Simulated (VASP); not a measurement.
Computed with PBE GGA, VASP's PBE PAW potentials (set 64) (plane waves; VASP).

A VASP calculation is set up with these files.

POSCAR:
```
Mg2Si
1
    0.0000000000     3.1750000000     3.1750000000
    3.1750000000     0.0000000000     3.1750000000
    3.1750000000     3.1750000000     0.0000000000
Mg Si
2 1
Direct
  0.2500000000   0.2500000000   0.2500000000
  0.7500000000   0.7500000000   0.7500000000
  0.0000000000   0.0000000000   0.0000000000
```

File KPOINTS:
```
Automatic
0
Monkhorst-Pack
  9 9 9
```

**INCAR**
```
SYSTEM = Mg2Si
PREC = Accurate; ENCUT = 400; LREAL = .False.
LASPH = .True.
EDIFF = 1E-6; NELM = 100; ALGO = Normal
ISMEAR = 0; SIGMA = 0.05
GGA = PE
ISIF = 2
LWAVE = .False.; LCHARG = .False.
```

POTCAR, in this order: Mg Si (PBE.64 set). Program: vasp_std.

Output

File OSZICAR:
```
       N       E                     dE             d eps       ncg     rms          rms(c)
DAV:   1     0.355527311131E+01    0.35553E+01   -0.24187E+03   560   0.586E+02
DAV:   2    -0.920933371081E+01   -0.12765E+02   -0.12424E+02   784   0.603E+01
DAV:   3    -0.946815965166E+01   -0.25883E+00   -0.25883E+00   728   0.100E+01
DAV:   4    -0.946935629115E+01   -0.11966E-02   -0.11966E-02   864   0.755E-01
DAV:   5    -0.946935946050E+01   -0.31694E-05   -0.31694E-05   760   0.274E-02    0.349E+00
DAV:   6    -0.898329007097E+01    0.48607E+00   -0.12283E+00   584   0.460E+00    0.196E+00
DAV:   7    -0.891597405595E+01    0.67316E-01   -0.39125E-01   704   0.280E+00    0.917E-01
DAV:   8    -0.891576117454E+01    0.21288E-03   -0.10569E-02   632   0.757E-01    0.229E-01
DAV:   9    -0.891575823676E+01    0.29378E-05   -0.13072E-04   832   0.836E-02    0.154E-01
DAV:  10    -0.891583745361E+01   -0.79217E-04   -0.16869E-04   624   0.772E-02    0.562E-02
DAV:  11    -0.891583355984E+01    0.38938E-05   -0.54643E-06   712   0.129E-02    0.329E-02
DAV:  12    -0.891583197794E+01    0.15819E-05   -0.12094E-05   616   0.163E-02    0.456E-03
DAV:  13    -0.891583207176E+01   -0.93823E-07   -0.41928E-07   352   0.410E-03
   1 F= -.89158321E+01 E0= -.89158320E+01  d E =-.854170E-07
```

### OUTCAR
```
------------------------ aborting loop because EDIFF is reached ----------------------------------------
  FORCE on cell =-STRESS in cart. coord.  units (eV):
  Direction    XX          YY          ZZ          XY          YZ          ZX
  --------------------------------------------------------------------------------------
  Total        0.1050091      0.1050091      0.1050091      0.0000000      0.0000000      0.0000000
  in kB        2.6283097      2.6283097      2.6283097      0.0000000      0.0000000      0.0000000
  external PRESSURE =       2.6283097 kB  Pullay stress =       0.0000000 kB
  volume of cell :       64.01
      direct lattice vectors                 reciprocal lattice vectors
     0.000000000  3.175000000  3.175000000    -0.157480315  0.157480315  0.157480315
     3.175000000  0.000000000  3.175000000     0.157480315 -0.157480315  0.157480315
     3.175000000  3.175000000  0.000000000     0.157480315  0.157480315 -0.157480315
  FREE ENERGIE OF THE ION-ELECTRON SYSTEM (eV)
  ---------------------------------------------------
  free  energy   TOTEN  =        -8.9158320718 eV

  energy  without entropy=       -8.9158319863  energy(sigma->0) =       -8.91583203
```
(Selected blocks of OUTCAR.)

The compound is Mg2Si in the antifluorite structure. The cell was not relaxed at this level. The run is one of a series of settings (KPOINTS 9×9×9 Monkhorst-Pack mesh against the base run), some of them coarse on purpose.
